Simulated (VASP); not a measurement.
Method: PBE GGA, VASP's PBE PAW potentials (set 64) (plane waves; VASP).

The input files of a VASP run:

**INCAR**
```
# general
SYSTEM   =  Fe
PREC     =  Accurate
ENCUT    =  400   # plane-wave cut-off (eV)
LREAL    =  .FALSE.   # projection in real space or not
LASPH    =  .TRUE.   # aspherical one-centre terms

# electronic loop
EDIFF    =  1E-6
NELM     =  100   # most electronic steps
ALGO     =  Normal   # blocked Davidson
LMAXMIX  =  4   # l cut-off of mixed one-centre charges

# smearing
ISMEAR   =  1   # Methfessel-Paxton
SIGMA    =  0.1   # width (eV)

# functional
GGA      =  PE

# spin
ISPIN    =  2
MAGMOM   =  0

# ions
ISIF     =  2

# output
LWAVE    =  .FALSE.
LCHARG   =  .FALSE.
LORBIT   =  10
```

**POSCAR**
```
Fe
2.4803860
 -0.5727644810   0.5647697576   0.5941176091
  0.5727644810  -0.5647697576   0.5941176091
  0.5727644810   0.5647697576  -0.5941176091
Fe
1
Direct
  0.0000000000   0.0000000000   0.0000000000
```

File KPOINTS:
```
Automatic
0
Gamma
16 16 16
0 0 0
```

POTCAR, in this order: Fe (PBE.64 set). Program: vasp_std.

Predict the energy per atom (σ→0), cell moment, pressure, band gap (on the k-mesh).

| Item | Result |
|---|---|
| energy per atom (σ→0) | -7.672 eV/atom |
| cell moment | 0.00 μB |
| band gap (on the k-mesh) | none (metal, semimetal or under 0.01 eV) |
| pressure | -24.25 GPa |

OSZICAR:
```
...
DAV:   8    -0.767581493707E+01    0.13403E-01   -0.18117E-02 27928   0.167E+00    0.314E-01
DAV:   9    -0.767229970080E+01    0.35152E-02   -0.23097E-03 26168   0.408E-01    0.590E-02
DAV:  10    -0.767230956695E+01   -0.98662E-05   -0.12144E-05 22840   0.370E-02    0.380E-02
DAV:  11    -0.767231313380E+01   -0.35668E-05   -0.76093E-06 15080   0.200E-02    0.337E-02
DAV:  12    -0.767231008294E+01    0.30509E-05   -0.19988E-06 10712   0.154E-02    0.204E-02
DAV:  13    -0.767230818103E+01    0.19019E-05   -0.31842E-06 10360   0.122E-02    0.267E-03
DAV:  14    -0.767230897473E+01   -0.79370E-06   -0.26234E-07 10440   0.850E-03
   1 F= -.76723090E+01 E0= -.76720348E+01  d E =-.822603E-03  mag=    -0.0001
```

The crystal is bcc Fe, strained to a body-centred orthorhombic cell with one atom, and the cell was not relaxed at this level. Started from zero moment, the run stayed in the non-magnetic state, which lies above iron's ferromagnetic ground state. The run is one of a series of settings (MAGMOM = 0 against the base run), some of them coarse on purpose.
